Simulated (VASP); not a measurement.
# Ca2Ga2N2F (a cell with a defect) in VASP: single point with PBE

Aim: the single point of Ca2Ga2N2F (a cell with a defect) with PBE.

Everything below comes from runs of VASP 6.6.1. Logs are shortened: lines on timing, memory, paths and dates and some standing lists are left out, and cuts for length are marked.

## Step 1: The structure

The cell holds a defect, 7 atoms: a = 3.742 Å, b = 3.708 Å, c = 8.000 Å, α = 88.79°, β = 93.74°, γ = 89.52°.

The cell was built by a generator and needn't be a form met in nature.

## Step 2: Single point, PBE, collinear spin, zero start

Input file INCAR:

```
PREC = Accurate
ENCUT = 520
EDIFF = 1E-6
ISMEAR = -1
SIGMA = 0.133
LREAL = F
LASPH = T
NELM = 150
ALGO = Normal
ISIF = 2
LWAVE = F
LCHARG = F
ISPIN = 2
MAGMOM = 0 0 0 0 0 0 0
LORBIT = 11
GGA = PE
NBANDS = 44
NELECT = 62.0
```

Input file KPOINTS:

```
Automatic mesh
0
Gamma
  5 5 3
```

Input file POSCAR:

```
Ca2Ga2N2F
1.0
    3.7403760000      0.0162210000     -0.1228630000
    0.0162210000      3.7075160000      0.0397710000
   -0.2601130000      0.0841980000      7.9952490000
Ga Ca N F
2 2 2 1
Direct
    0.9932450000      0.4781760000      0.1109240000
    0.5351980000      0.9728510000      0.9172880000
    0.0607090000      0.4968740000      0.6574930000
    0.5263080000      0.9865040000      0.3546970000
    0.9951480000      0.4732830000      0.3426750000
    0.5007790000      0.9408700000      0.6870350000
    0.5747120000      0.5241710000      0.9758030000
```

Potentials or basis: VASP PAW PBE potentials, release 64 (Ga_d, Ca_sv, N, F).

Run with:

```bash
$ cat potpaw_PBE.64/Ga_d/POTCAR potpaw_PBE.64/Ca_sv/POTCAR potpaw_PBE.64/N/POTCAR potpaw_PBE.64/F/POTCAR > POTCAR
$ mpirun -np 1 vasp_std > vasp.out
```

OUTCAR:

```text
PREC = Accurate
   ENCUT = 520
   EDIFF = 1E-6
   ISMEAR = -1
   LREAL = F
   LASPH = T
   NELM = 150
   ISIF = 2
   ISPIN = 2
   LORBIT = 11
   GGA = PE
   NELECT = 62.0

 ion  position               nearest neighbor table
   1  0.993  0.478  0.111-   7 1.85   5 1.85   2 2.86
   2  0.535  0.973  0.917-   7 1.72   6 1.84   7 2.11   1 2.86
   3  0.061  0.497  0.657-   6 2.34
   4  0.526  0.987  0.355-
   5  0.995  0.473  0.343-   1 1.85
   6  0.501  0.941  0.687-   2 1.84   3 2.34
   7  0.575  0.524  0.976-   2 1.72   1 1.85   2 2.11

  LATTYP: Found a triclinic cell.
 ALAT       =     8.6079484117
 B/A-ratio  =     0.4347642805
 C/A-ratio  =     0.4307373387
 COS(alpha) =     0.0083543888
 COS(beta)  =     0.0232436801
 COS(gamma) =     0.3741124947

  Lattice vectors:

 A1 = (   3.4802630000,   0.1004190000,   7.8723860000)
 A2 = (   3.7403760000,   0.0162210000,  -0.1228630000)
 A3 = (   0.0162210000,   3.7075160000,   0.0397710000)

Analysis of symmetry for initial positions (statically):
=====================================================================
 Subroutine PRICEL returns:
 Original cell was already a primitive cell.

 Routine SETGRP: Setting up the symmetry group for a
 triclinic supercell.

 Subroutine GETGRP returns: Found  1 space group operations
 (whereof  1 operations were pure point group operations)
 out of a pool of  2 trial point group operations.

The static configuration has the point symmetry C_1 .

Analysis of symmetry for dynamics (positions and initial velocities):
=====================================================================
 Subroutine PRICEL returns:
 Original cell was already a primitive cell.

 Routine SETGRP: Setting up the symmetry group for a
 triclinic supercell.

 Subroutine GETGRP returns: Found  1 space group operations
 (whereof  1 operations were pure point group operations)
 out of a pool of  2 trial point group operations.

The dynamic configuration has the point symmetry C_1 .

Analysis of structural, dynamic, and magnetic symmetry:
=====================================================================
 Subroutine PRICEL returns:
 Original cell was already a primitive cell.

 Routine SETGRP: Setting up the symmetry group for a
 triclinic supercell.

 Subroutine GETGRP returns: Found  1 space group operations
 (whereof  1 operations were pure point group operations)
 out of a pool of  2 trial point group operations.

The overall configuration has the point symmetry C_1 .

 Subroutine INISYM returns: Found  1 space group operations
 (whereof  1 operations are pure point group operations),
 and found     1 'primitive' translations

----------------------------------------------------------------------------------------

                                     Primitive cell

  volume of cell :     110.7407

  direct lattice vectors                    reciprocal lattice vectors
     3.740376000  0.016221000 -0.122863000     0.267644741 -0.001264539  0.008720723
     0.016221000  3.707516000  0.039771000    -0.001264537  0.269758817 -0.002881971
    -0.260113000  0.084198000  7.995249000     0.004119187 -0.001361301  0.125222626

  length of vectors
     3.742428498  3.707764791  7.999922165     0.267789764  0.269777175  0.125297753

  position of ions in fractional coordinates (direct lattice)
     0.993245000  0.478176000  0.110924000
     0.535198000  0.972851000  0.917288000
     0.060709000  0.496874000  0.657493000
     0.526308000  0.986504000  0.354697000
     0.995148000  0.473283000  0.342675000
     0.500779000  0.940870000  0.687035000
     0.574712000  0.524171000  0.975803000

  ion indices of the primitive-cell ions
   primitive index   ion index
                 1           1
                 2           2
                 3           3
                 4           4
                 5           5
                 6           6
                 7           7

[... 24 lines left out ...]
 Found     38 irreducible k-points:

 Following reciprocal coordinates:
            Coordinates               Weight
  0.000000  0.000000  0.000000      1.000000
  0.200000  0.000000  0.000000      2.000000
  0.400000 -0.000000  0.000000      2.000000
  0.000000  0.200000 -0.000000      2.000000
  0.200000  0.200000  0.000000      2.000000
  0.400000  0.200000  0.000000      2.000000
[... 16 lines left out ...]
 -0.200000  0.200000  0.333333      2.000000
 -0.000000  0.400000  0.333333      2.000000
 [... further k-points ...]
   k-points           NKPTS =     38   k-points in BZ     NKDIM =     38   number of bands    NBANDS=     44
   number of dos      NEDOS =    301   number of ions     NIONS =      7
   total plane-waves  NPLWV =  47040
   dimension x,y,z NGX =    28 NGY =   28 NGZ =   60
   dimension x,y,z NGXF=    56 NGYF=   56 NGZF=  120
   ions per type =               2   2   2   1
   NGX,Y,Z   is equivalent  to a cutoff of  12.44, 12.55, 12.47 a.u.
   NGXF,Y,Z  is equivalent  to a cutoff of  24.88, 25.11, 24.94 a.u.
 SYSTEM =  unknown system
   PREC   = accura    normal or accurate (medium, high low for compatibility)
   ISTART =      0    job   : 0-new  1-cont  2-samecut
   ICHARG =      2    charge: 1-file 2-atom 10-const
   ISPIN  =      2    spin polarized calculation?
   LNONCOLLINEAR =      F non collinear calculations
   LSORBIT =      F    spin-orbit coupling
   LASPH  =      T    aspherical Exc in radial PAW
   ENCUT  =  520.0 eV  38.22 Ry    6.18 a.u.   6.96  6.89 14.87*2*pi/ulx,y,z
   NELM   =    150;   NELMIN=  2; NELMDL= -5     # of ELM steps
   EDIFF  = 0.1E-05   stopping-criterion for ELM
   LREAL  =      F    real-space projection
[... 7 lines left out ...]
   TEBEG  =    0.0;   TEEND  =   0.0 temperature during run
   PSTRESS=    0.0 pullay stress
   NELECT =      62.0000    total number of electrons
   NUPDOWN=      -1.0000    fix difference up-down
   EMIN   =  10.00;   EMAX   =-10.00  energy-range for DOS
   EFERMI =   0.00;   METHOD = LEGACY
   ISMEAR =    -1;   SIGMA  =   0.13  broadening in eV -4-tet -1-fermi 0-gaus
   EFERMI_NEDOS =   21; number of points for ismear=-14 and -15
   IALGO  =     38    algorithm
   IMIX   =      4    mixing-type and parameters
     AMIX     =   0.40;   BMIX     =  1.00
     AMIX_MAG =   1.60;   BMIX_MAG =  1.00
  volume/ion in A,a.u.               =      15.82       106.76
  Fermi-wavevector in a.u.,A,eV,Ry     =   1.349283  2.549775 24.770277  1.820564
  Thomas-Fermi vector in A             =   2.476882
   LORBIT       =     11    0 simple, 1 ext, 2 COOP (PROOUT), +10 PAW based schemes
   GGA     = PE    functional components
   LHFCALC =     F    Hartree Fock is set to
   AEXX    =    0.0000 exact exchange contribution
   IVDW    =     0    specifies the selected vdW correction
   LEPSILON=     F    determine dielectric tensor
   LRPA    =     F    only Hartree local field effects (RPA)
 spin polarized calculation
  energy-cutoff  :      520.00
  volume of cell :      110.74
 maximum number of plane-waves:      2997
   NGX = 13   NGY = 13   NGZ = 29

 number of electron      61.9999998 magnetization       0.0000220

 number of electron      61.9999998 magnetization      -0.0000078

 Free energy of the ion-electron system (eV)
  ---------------------------------------------------
  ext. energy  EPLUGINS =         0.00000000
  ---------------------------------------------------
  free energy    TOTEN  =       -36.14448305 eV

  energy without entropy =      -36.02062819  energy(sigma->0) =      -36.08255562

 E-fermi :   3.7376     XC(G=0): -10.0607

 val. band max:        3.7337177531   @ k =   0.4000   0.0000   0.3333
 cond. band min:       3.7569138199   @ k =   0.0000   0.4000  -0.0000
 fundamental gap:      0.0231960667
 Fermi energy:         3.7376441580

 spin component 1

 k-point     1 :       0.0000    0.0000    0.0000
  band No.  band energies     occupation
      1     -35.5422      1.00000
      2     -35.2697      1.00000
      3     -23.9443      1.00000
      4     -16.7287      1.00000
      5     -16.4715      1.00000
      6     -16.4650      1.00000
[... 1093 lines left out ...]
     42      10.2830      0.00000
     43      10.7805      0.00000

 [... further k-points ...]

 spin component 2

 k-point     1 :       0.0000    0.0000    0.0000
  band No.  band energies     occupation
      1     -35.5422      1.00000
      2     -35.2697      1.00000
      3     -23.9443      1.00000
      4     -16.7287      1.00000
      5     -16.4715      1.00000
      6     -16.4649      1.00000
[... 1093 lines left out ...]
     42      10.2830      0.00000
     43      10.7805      0.00000

 [... further k-points ...]

 [bands above 43 left out]

------------------------ aborting loop because EDIFF is reached ----------------------------------------

  FORCE on cell =-STRESS in cart. coord.  units (eV):
  Direction    XX          YY          ZZ          XY          YZ          ZX
  --------------------------------------------------------------------------------------
  -------------------------------------------------------------------------------------
  Total       -3.5952428      4.6652699     -5.4691595     -0.2979079     -3.4779018      3.6233927
  in kB      -52.0153543     67.4963218    -79.1268584     -4.3100797    -50.3176841     52.4226218
  external PRESSURE =     -21.2152970 kB  Pullay stress =       0.0000000 kB

 VOLUME and BASIS-vectors are now :
 -----------------------------------------------------------------------------
  energy-cutoff  :      520.00
  volume of cell :      110.74
      direct lattice vectors                 reciprocal lattice vectors
     3.740376000  0.016221000 -0.122863000     0.267644741 -0.001264539  0.008720723
     0.016221000  3.707516000  0.039771000    -0.001264537  0.269758817 -0.002881971
    -0.260113000  0.084198000  7.995249000     0.004119187 -0.001361301  0.125222626

 POSITION                                       TOTAL-FORCE (eV/Angst)
 -----------------------------------------------------------------------------------
      3.69401      1.79830      0.78385         2.268361     -0.775834      2.921012
      1.77902      3.69278      7.30688        -0.802800      4.068578     -2.885603
      0.06411      1.89851      5.26912        -0.485737     -0.497343     -0.599763
      1.89233      3.69588      2.81046        -0.269024     -0.051252      1.021905
      3.64077      1.79970      2.63633         0.076095      0.179993     -0.654939
      1.70966      3.55426      5.46891         0.415397      0.725144     -0.201133
      1.90432      2.03486      7.75202        -1.202293     -3.649286      0.398522
 -----------------------------------------------------------------------------------
    total drift:                                0.001481     -0.000449      0.001096

  FREE ENERGIE OF THE ION-ELECTRON SYSTEM (eV)
  ---------------------------------------------------
  free  energy   TOTEN  =       -36.1444830507 eV

  energy  without entropy=      -36.0206281904  energy(sigma->0) =      -36.08255562

 total charge

# of ion       s       p       d       tot
------------------------------------------
    1        0.889   0.681  10.078  11.647
    2        0.868   0.758  10.156  11.782
    3        2.033   5.848   0.228   8.108
    4        2.029   5.847   0.205   8.081
    5        1.259   2.310   0.000   3.570
    6        1.254   2.328   0.000   3.582
    7        1.780   4.390   0.000   6.170
--------------------------------------------------
tot         10.112  22.162  20.667  52.941

 magnetization (x)

# of ion       s       p       d       tot
------------------------------------------
    1        0.000   0.000   0.000   0.000
    2        0.000   0.000   0.000   0.000
    3        0.000  -0.000  -0.000  -0.000
    4       -0.000   0.000   0.000  -0.000
    5       -0.000  -0.000   0.000  -0.000
    6       -0.000  -0.000   0.000  -0.000
    7        0.000  -0.000   0.000  -0.000
--------------------------------------------------
tot         -0.000  -0.000  -0.000  -0.000
```

Wall time 4.5 min (1 thread of AMD EPYC 9R45 (Zen 5), shared host); peak memory 0.4 GiB.

What came out:

* Free energy: -36.1445 eV
* Largest force: 5.052 eV/Å
* Band gap on the k mesh: none (metal or under the smearing width)
* Net moment: 0.00 μB per cell
* Valence electrons inside the program's atomic spheres: Ga 11.65, 11.78; Ca 8.11, 8.08; N 3.57, 3.58; F 6.17

Forces in eV/Å, atoms in the order of the input:
```
Ga   2.268 -0.776  2.921
Ga  -0.803  4.069 -2.886
Ca  -0.486 -0.497 -0.600
Ca  -0.269 -0.051  1.022
N    0.076  0.180 -0.655
N    0.415  0.725 -0.201
F   -1.202 -3.649  0.399
```

Caveat: the cell carries a net charge on a neutralising background, which shifts energy and pressure; the cell is charged against a uniform background, so pressure and absolute levels hang on convention.
